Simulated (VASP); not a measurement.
Method: MS2 meta-GGA, VASP's PBE PAW potentials (set 64) (plane waves; VASP 6.6.1).

A VASP calculation is set up with these files.

### POSCAR
```
FeAl
5.5704580
  0.4999999927   0.0000000000   0.0000000000
  0.0000000000   0.4999999927   0.0000000000
  0.0000000000   0.0000000000   0.4999999927
Al Fe
1 1
Cart
  0.2499999963   0.2499999963   0.2499999963
  0.0000000000   0.0000000000   0.0000000000
```

### KPOINTS
```
Automatic mesh
0
Gamma
13 13 13
0 0 0
```

### INCAR
```
! general
SYSTEM  = FeAl
PREC    = Accurate
ENCUT   = 520
LREAL   = .False.
LASPH   = .True.

! electronic loop
EDIFF   = 1E-7
NELM    = 100
ALGO    = Normal
LMAXMIX = 4
LMIXTAU = .True.

! smearing
ISMEAR  = 1
SIGMA   = 0.1

! functional
METAGGA = MS2

! ions
ISIF    = 2

! output
LWAVE   = .False.
LCHARG  = .False.
```

POTCAR, in this order: Al Fe (PBE.64 set). Program: vasp_std.

**Question.** What will the output report for the number of irreducible k-points (NKPTS), largest plane-wave count, number of space-group operations, FFT grid (NGX, NGY, NGZ)?

**Answer.** 
```
Quantity                                       Value
--------------------------------------  ------------
number of irreducible k-points (NKPTS)            84
largest plane-wave count                         595
number of space-group operations                  48
FFT grid (NGX, NGY, NGZ)                24 × 24 × 24
```

The compound is FeAl in the CsCl type structure. This cell is one point of a volume scan, at 0.94 of the reference volume. The run is not spin-polarised, so no magnetic state was tried. The electron count is odd and the run is not spin-polarised, which forces a metal.
